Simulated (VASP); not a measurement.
These are PBE GGA, VASP's PBE PAW potentials (set 64) (plane waves; VASP 6.6.1) values and carry that method's errors.

The input files of a VASP run:

KPOINTS:
```
Automatic mesh
0
Gamma
14 14 14
0 0 0
```

### POSCAR
```
Ag
1
    0.0000000000     1.9712670000     1.9712670000
    1.9712670000     0.0000000000     1.9712670000
    1.9712670000     1.9712670000     0.0000000000
Ag
1
Direct
  0.0000000000   0.0000000000   0.0000000000
```

### INCAR
```
! general
SYSTEM  = Ag
PREC    = Accurate
ENCUT   = 180   ! plane-wave cut-off (eV)
LREAL   = .FALSE.   ! projection in real space or not
LASPH   = .TRUE.

! electronic loop
EDIFF   = 1E-6   ! SCF stop (eV)
NELM    = 100   ! most electronic steps
ALGO    = Normal   ! blocked Davidson
LMAXMIX = 4   ! l cut-off of mixed one-centre charges

! smearing
ISMEAR  = 0
SIGMA   = 0.272   ! width (eV)

! functional
GGA     = PE   ! PBE

! ions
ISIF    = 2

! output
LWAVE   = .FALSE.
LCHARG  = .FALSE.
```

POTCAR, in this order: Ag (PBE.64 set). Program: vasp_std.

The run wrote:

**OUTCAR**
```
 ion  position               nearest neighbor table
   1  0.000  0.000  0.000-
  LATTYP: Found a face centered cubic cell.
 ALAT       =     3.9425340000
 Subroutine PRICEL returns:
 Original cell was already a primitive cell.
 Subroutine GETGRP returns: Found 48 space group operations
The static configuration has the point symmetry O_h .
The dynamic configuration has the point symmetry O_h .
 Subroutine INISYM returns: Found 48 space group operations
 Subroutine IBZKPT returns following result:
 Found    104 irreducible k-points:

 Following reciprocal coordinates:
            Coordinates               Weight
  0.000000  0.000000  0.000000      1.000000
  0.071429  0.000000  0.000000      8.000000
  0.142857  0.000000  0.000000      8.000000
  0.214286  0.000000  0.000000      8.000000
  0.285714  0.000000  0.000000      8.000000
  0.357143  0.000000  0.000000      8.000000
  0.428571  0.000000  0.000000      8.000000
  0.500000  0.000000  0.000000      4.000000
  0.071429  0.071429  0.000000      6.000000
  0.142857  0.071429  0.000000     24.000000
  0.214286  0.071429  0.000000     24.000000
  0.285714  0.071429  0.000000     24.000000
  0.357143  0.071429  0.000000     24.000000
  0.428571  0.071429  0.000000     24.000000
  0.500000  0.071429  0.000000     24.000000
 -0.428571  0.071429  0.000000     24.000000
 -0.357143  0.071429  0.000000     24.000000
 -0.285714  0.071429  0.000000     24.000000
 -0.214286  0.071429  0.000000     24.000000
 -0.142857  0.071429  0.000000     24.000000
 -0.071429  0.071429  0.000000     12.000000
  0.142857  0.142857  0.000000      6.000000
  0.214286  0.142857  0.000000     24.000000
  0.285714  0.142857  0.000000     24.000000
  0.357143  0.142857  0.000000     24.000000
...
```

File OSZICAR:
```
       N       E                     dE             d eps       ncg     rms          rms(c)
DAV:   1     0.876169022387E+01    0.87617E+01   -0.33044E+03  2505   0.450E+02
DAV:   2    -0.288065267208E+01   -0.11642E+02   -0.11176E+02  1930   0.941E+01
DAV:   3    -0.291837289021E+01   -0.37720E-01   -0.37712E-01  2188   0.482E+00
DAV:   4    -0.291840205389E+01   -0.29164E-04   -0.29162E-04  2067   0.137E-01
DAV:   5    -0.291840213155E+01   -0.77661E-07   -0.78337E-07  1999   0.593E-03    0.966E+00
DAV:   6    -0.227749536889E+01    0.64091E+00   -0.24750E+00  1912   0.154E+01    0.307E+00
DAV:   7    -0.225405118604E+01    0.23444E-01   -0.95556E-02  1959   0.295E+00    0.121E+00
DAV:   8    -0.225195611542E+01    0.20951E-02   -0.17304E-03  2012   0.359E-01    0.245E-01
DAV:   9    -0.225182870088E+01    0.12741E-03   -0.23066E-04  1973   0.135E-01    0.334E-02
DAV:  10    -0.225182461426E+01    0.40866E-05   -0.24595E-06  1787   0.157E-02    0.477E-03
DAV:  11    -0.225182352378E+01    0.10905E-05   -0.83634E-08   976   0.312E-03    0.656E-04
DAV:  12    -0.225182368056E+01   -0.15679E-06   -0.36147E-09   949   0.540E-04
   1 F= -.22518237E+01 E0= -.22473423E+01  d E =-.896272E-02
```

OUTCAR:
```
------------------------ aborting loop because EDIFF is reached ----------------------------------------
  FORCE on cell =-STRESS in cart. coord.  units (eV):
  Direction    XX          YY          ZZ          XY          YZ          ZX
  --------------------------------------------------------------------------------------
  Total      -10.8236325    -10.8236325    -10.8236325      0.0000000      0.0000000      0.0000000
  in kB    -1131.9240013  -1131.9240013  -1131.9240013      0.0000000      0.0000000      0.0000000
  external PRESSURE =   -1131.9240013 kB  Pullay stress =       0.0000000 kB
  volume of cell :       15.32
      direct lattice vectors                 reciprocal lattice vectors
     0.000000000  1.971267000  1.971267000    -0.253643976  0.253643976  0.253643976
     1.971267000  0.000000000  1.971267000     0.253643976 -0.253643976  0.253643976
     1.971267000  1.971267000  0.000000000     0.253643976  0.253643976 -0.253643976
 POSITION                                       TOTAL-FORCE (eV/Angst)
 -----------------------------------------------------------------------------------
      0.00000      0.00000      0.00000         0.000000      0.000000      0.000000
 -----------------------------------------------------------------------------------
    total drift:                               -0.000000      0.000000     -0.000000
  FREE ENERGIE OF THE ION-ELECTRON SYSTEM (eV)
  ---------------------------------------------------
  free  energy   TOTEN  =        -2.2518236806 eV

  energy  without entropy=       -2.2428609561  energy(sigma->0) =       -2.24734232
```
(Selected blocks of OUTCAR.)

### OUTCAR
```
 val. band max:        9.7460363426   @ k =   0.5000   0.0714   0.0000

 cond. band min:       9.9532008985   @ k =   0.5000   0.2143   0.0714


 Fermi energy:         9.8961602667

 k-point     1 :       0.0000    0.0000    0.0000
  band No.  band energies     occupation
      1       1.4811      2.00000
      2       4.9013      2.00000
      3       4.9013      2.00000
      4       4.9013      2.00000
      5       5.9322      2.00000
      6       5.9322      2.00000
      7      26.5680      0.00000
      8      30.6569      0.00000
      9      30.6569      0.00000

 k-point     2 :       0.0714    0.0000    0.0000
  band No.  band energies     occupation
      1       1.6539      2.00000
      2       4.6695      2.00000
      3       4.8220      2.00000
      4       4.8221      2.00000
      5       5.8745      2.00000
      6       5.8745      2.00000
      7      26.6664      0.00000
      8      29.4052      0.00000
      9      30.8023      0.00000

 k-point     3 :       0.1429    0.0000    0.0000
  band No.  band energies     occupation
      1       2.1309      2.00000
      2       4.5145      2.00000
      3       4.8765      2.00000
      4       4.8765      2.00000
      5       5.6771      2.00000
      6       5.6771      2.00000
      7      26.1683      0.00000
      8      27.7077      0.00000
      9      31.1679      0.00000

 k-point     4 :       0.2143    0.0000    0.0000
  band No.  band energies     occupation
      1       2.7090      2.00000
      2       4.6490      2.00000
      3       4.9863      2.00000
      4       4.9863      2.00000
      5       5.6907      2.00000
      6       5.6907      2.00000
      7      23.6505      0.00000
      8      27.4926      0.00000
      9      31.4661      0.00000

 k-point     5 :       0.2857    0.0000    0.0000
  band No.  band energies     occupation
      1       2.9758      2.00000
      2       4.9388      2.00000
      3       4.9388      2.00000
...
```

At this cut-off the stress carries a Pulay error, which pulls relaxed volumes low.

The structure comes from a computed database's Ag entry; how it stands against other phases isn't given here. The cell was not relaxed at this level, and its volume differs by -4.4 % from the start's. The run is one of a series of settings (ENCUT = 180 against the base run), some of them coarse on purpose.
